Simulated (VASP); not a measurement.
These are LDA (Ceperley-Alder, Perdew-Zunger), VASP's LDA PAW potentials (set 64) (plane waves; VASP 6.6.1) values and carry that method's errors.

VASP input:

### POSCAR
```
MgSe
1
   -0.0000000000     2.4158706226     2.4158706226
    2.4158706226     0.0000000000     2.4158706226
    2.4158706226     2.4158706226     0.0000000000
Mg Se
1 1
Direct
  0.0000000000   1.0000000000   0.0000000000
  0.5000000000   0.5000000000   0.5000000000
```

### INCAR
```
# general
SYSTEM  = MgSe
PREC    = Accurate
ENCUT   = 500
LREAL   = .False.
LASPH   = .True.

# electronic loop
EDIFF   = 1E-6
NELM    = 100
ALGO    = Normal
LMAXMIX = 4

# smearing
ISMEAR  = 0
SIGMA   = 0.05

# ions
IBRION  = 2
NSW     = 40
ISIF    = 3
EDIFFG  = -0.02
PSTRESS = 450

# output
LWAVE   = .False.
LCHARG  = .False.
```

File KPOINTS:
```
kpoints
0
G
  9 9 9
0 0 0
```

POTCAR, in this order: Mg Se (LDA.64 set). Program: vasp_std.

Problem. What does the run give for the energy per atom (σ→0), without the PV term?

Solution. 
```json
{
  "energy per atom (σ→0)": "-3.728 eV/atom"
}
```

OSZICAR:
```
...
DAV:   5    -0.776577048444E+01   -0.12954E-05   -0.12954E-05   696   0.221E-02    0.427E+00
DAV:   6    -0.751735399725E+01    0.24842E+00   -0.38863E-01   616   0.330E+00    0.284E+00
DAV:   7    -0.745861443860E+01    0.58740E-01   -0.21397E-01   728   0.248E+00    0.118E+00
DAV:   8    -0.745608209408E+01    0.25323E-02   -0.48812E-03   576   0.500E-01    0.214E-01
DAV:   9    -0.745606746781E+01    0.14626E-04   -0.58491E-05   936   0.668E-02    0.113E-01
DAV:  10    -0.745606631519E+01    0.11526E-05   -0.21939E-05   632   0.265E-02    0.342E-02
DAV:  11    -0.745606564152E+01    0.67368E-06   -0.17069E-06   576   0.817E-03
   1 F= 0.46444069E+00 E0= 0.46444069E+00  d E =0.464441E+00
```

The compound is MgSe in the rock salt structure. It was relaxed first under an external pressure of 45 GPa. With PSTRESS set, F and E0 in the last line of OSZICAR include the PV term, so they are enthalpies of the cell; the DAV lines give the energy without it.
